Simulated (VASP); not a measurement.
Here is the system:

```
CELL_PARAMETERS angstrom
      1.46422    -2.53611     0.00000
      1.46422     2.53611     0.00000
      0.00000     0.00000     4.64226
ATOMIC_POSITIONS crystal
  Ti 0.33333 0.66667 0.25000
  Ti 0.66667 0.33333 0.75000
```

The numbers are results of PBE GGA, VASP's PBE PAW potentials (set 64) (plane waves; VASP), not measurements. Settings: 480 eV cut-off, 14×14×8 Γ-centred mesh, first-order Methfessel-Paxton smearing of 0.10 eV, potentials Ti_sv.

Each relaxation starts from this cell; other phases were not tried. The starting cell is already slightly compressed, at about 0.55 GPa, so the volume changes below are smaller than those from zero pressure.

Task: The cell is relaxed at 2 GPa. What happens?

Result: The volume per atom goes from 17.24 to 17.03 Å³ (-1.2 %), and the cell becomes a = b = 2.9171 Å, c = 4.6219 Å, α = β = 90.00°, γ = 120.00°, space group P6_3/mmc.

Task: The cell is relaxed at 15 GPa. What happens?

Result: The volume per atom goes from 17.24 to 15.51 Å³ (-10.0 %), and the cell becomes a = 2.8276 Å, b = 2.8276 Å, c = 4.4814 Å, α = 90.00°, β = 90.00°, γ = 120.00°, space group P6_3/mmc.

Failed runs are left out, and for metals the shear rows, which the mesh's noise covers.

The compound is Ti in the hcp structure.
